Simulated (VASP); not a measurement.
These are PBE GGA, VASP's PBE PAW potentials (set 64) (plane waves; VASP) values and carry that method's errors.

A VASP calculation is set up with these files.

INCAR:
```
ALGO = Normal
EDIFF = 1E-6
ENCUT = 400
GGA = PE
ISIF = 2
ISMEAR = 1
LASPH = .TRUE.
LCHARG = .FALSE.
LMAXMIX = 6
LREAL = .FALSE.
LWAVE = .FALSE.
NELM = 100
PREC = Accurate
SIGMA = 0.1
SYSTEM = Al3Pt2
```

POSCAR:
```
Al3Pt2
1
    4.2071400000     0.0000000000     0.0000000000
   -2.1035700000     3.6434900000     0.0000000000
    0.0000000000     0.0000000000     5.1889600000
Al Pt
3 2
Direct
  0.0000000000   0.0000000000   0.0000000000
  0.3333330000   0.6666670000   0.6468300000
  0.6666670000   0.3333330000   0.3531700000
  0.3333330000   0.6666670000   0.1661300000
  0.6666670000   0.3333330000   0.8338700000
```

### KPOINTS
```
Automatic mesh
0
Gamma
8 8 6
0 0 0
```

POTCAR, in this order: Al Pt (PBE.64 set). Program: vasp_std.

Output of the run:

File OUTCAR:
```
 ion  position               nearest neighbor table
   1  0.000  0.000  0.000-   4 2.58   5 2.58   4 2.58   5 2.58   5 2.58   4 2.58   2 3.04   3 3.04
                             2 3.04   3 3.04   2 3.04   3 3.04
   2  0.333  0.667  0.647-   4 2.49   5 2.62   5 2.62   5 2.62   4 2.69   3 2.87   3 2.87   3 2.87
                             1 3.04   1 3.04   1 3.04
   3  0.667  0.333  0.353-   5 2.49   4 2.62   4 2.62   4 2.62   5 2.69   2 2.87   2 2.87   2 2.87
                             1 3.04   1 3.04   1 3.04
   4  0.333  0.667  0.166-   2 2.49   1 2.58   1 2.58   1 2.58   3 2.62   3 2.62   3 2.62   2 2.69
                             5 2.98   5 2.98   5 2.98
   5  0.667  0.333  0.834-   3 2.49   1 2.58   1 2.58   1 2.58   2 2.62   2 2.62   2 2.62   3 2.69
                             4 2.98   4 2.98   4 2.98
  LATTYP: Found a hexagonal cell.
 ALAT       =     4.2071400000
 C/A-ratio  =     1.2333699378
 Subroutine PRICEL returns:
 Original cell was already a primitive cell.
 Subroutine GETGRP returns: Found 12 space group operations
The static configuration has the point symmetry D_3d.
The dynamic configuration has the point symmetry D_3d.
 Subroutine INISYM returns: Found 12 space group operations
 Subroutine IBZKPT returns following result:
 Found     50 irreducible k-points:

 Following reciprocal coordinates:
            Coordinates               Weight
  0.000000  0.000000  0.000000      1.000000
  0.125000  0.000000  0.000000      6.000000
  0.250000  0.000000  0.000000      6.000000
  0.375000  0.000000  0.000000      6.000000
  0.500000  0.000000  0.000000      3.000000
  0.125000  0.125000  0.000000      6.000000
  0.250000  0.125000  0.000000     12.000000
  0.375000  0.125000  0.000000     12.000000
  0.250000  0.250000  0.000000      6.000000
  0.375000  0.250000  0.000000      6.000000
  0.000000  0.000000  0.166667      2.000000
  0.125000  0.000000  0.166667      6.000000
  0.000000  0.125000  0.166667      6.000000
  0.250000  0.000000  0.166667      6.000000
  0.000000  0.250000  0.166667      6.000000
...
```

File OSZICAR:
```
       N       E                     dE             d eps       ncg     rms          rms(c)
DAV:   1     0.100167568411E+03    0.10017E+03   -0.10709E+04  1824   0.110E+03
DAV:   2    -0.259983283050E+02   -0.12617E+03   -0.12162E+03  2316   0.218E+02
DAV:   3    -0.296930177715E+02   -0.36947E+01   -0.36639E+01  2162   0.376E+01
DAV:   4    -0.297404028540E+02   -0.47385E-01   -0.47165E-01  2426   0.453E+00
DAV:   5    -0.297407916315E+02   -0.38878E-03   -0.38872E-03  2210   0.438E-01    0.140E+01
DAV:   6    -0.286048833358E+02    0.11359E+01   -0.80776E+00  1948   0.215E+01    0.446E+00
DAV:   7    -0.284189369252E+02    0.18595E+00   -0.73262E-01  1932   0.636E+00    0.288E+00
DAV:   8    -0.283573745213E+02    0.61562E-01   -0.73200E-02  2110   0.221E+00    0.521E-01
DAV:   9    -0.283561515426E+02    0.12230E-02   -0.81488E-03  2126   0.701E-01    0.232E-01
DAV:  10    -0.283563645985E+02   -0.21306E-03   -0.11756E-03  1990   0.257E-01    0.409E-02
DAV:  11    -0.283563342835E+02    0.30315E-04   -0.12740E-04  2136   0.891E-02    0.129E-02
DAV:  12    -0.283563382042E+02   -0.39207E-05   -0.16609E-05  2020   0.274E-02    0.519E-03
DAV:  13    -0.283563373419E+02    0.86234E-06   -0.36310E-06  1714   0.146E-02
   1 F= -.28356337E+02 E0= -.28356912E+02  d E =0.172446E-02
```

### OUTCAR
```
------------------------ aborting loop because EDIFF is reached ----------------------------------------
  FORCE on cell =-STRESS in cart. coord.  units (eV):
  Direction    XX          YY          ZZ          XY          YZ          ZX
  --------------------------------------------------------------------------------------
  Total        1.8101258      1.8101257      1.9591554      0.0000000      0.0000000      0.0000000
  in kB       36.4614949     36.4614925     39.4634088      0.0000000      0.0000000      0.0000000
  external PRESSURE =      37.4621321 kB  Pullay stress =       0.0000000 kB
  volume of cell :       79.54
      direct lattice vectors                 reciprocal lattice vectors
     4.207140000  0.000000000  0.000000000     0.237691163  0.137231061  0.000000000
    -2.103570000  3.643490000  0.000000000     0.000000000  0.274462123  0.000000000
     0.000000000  0.000000000  5.188960000     0.000000000  0.000000000  0.192716845
 POSITION                                       TOTAL-FORCE (eV/Angst)
 -----------------------------------------------------------------------------------
      0.00000      0.00000      0.00000        -0.000000      0.000000      0.000000
     -0.00000      2.42899      3.35637        -0.000000      0.000000     -0.040026
      2.10357      1.21450      1.83259        -0.000000      0.000000      0.040026
     -0.00000      2.42899      0.86204         0.000000     -0.000000     -0.004474
      2.10357      1.21450      4.32692         0.000000      0.000000      0.004474
 -----------------------------------------------------------------------------------
    total drift:                                0.000000     -0.000000      0.000000
  FREE ENERGIE OF THE ION-ELECTRON SYSTEM (eV)
  ---------------------------------------------------
  free  energy   TOTEN  =       -28.3563373419 eV

  energy  without entropy=      -28.3580618050  energy(sigma->0) =      -28.35691216
```
(Selected blocks of OUTCAR.)

The structure comes from a computed database's Al3Pt2 entry (P-3m1); how it stands against other phases isn't given here. The cell was not relaxed at this level. The electron count is odd and the run is not spin-polarised, which forces a metal.
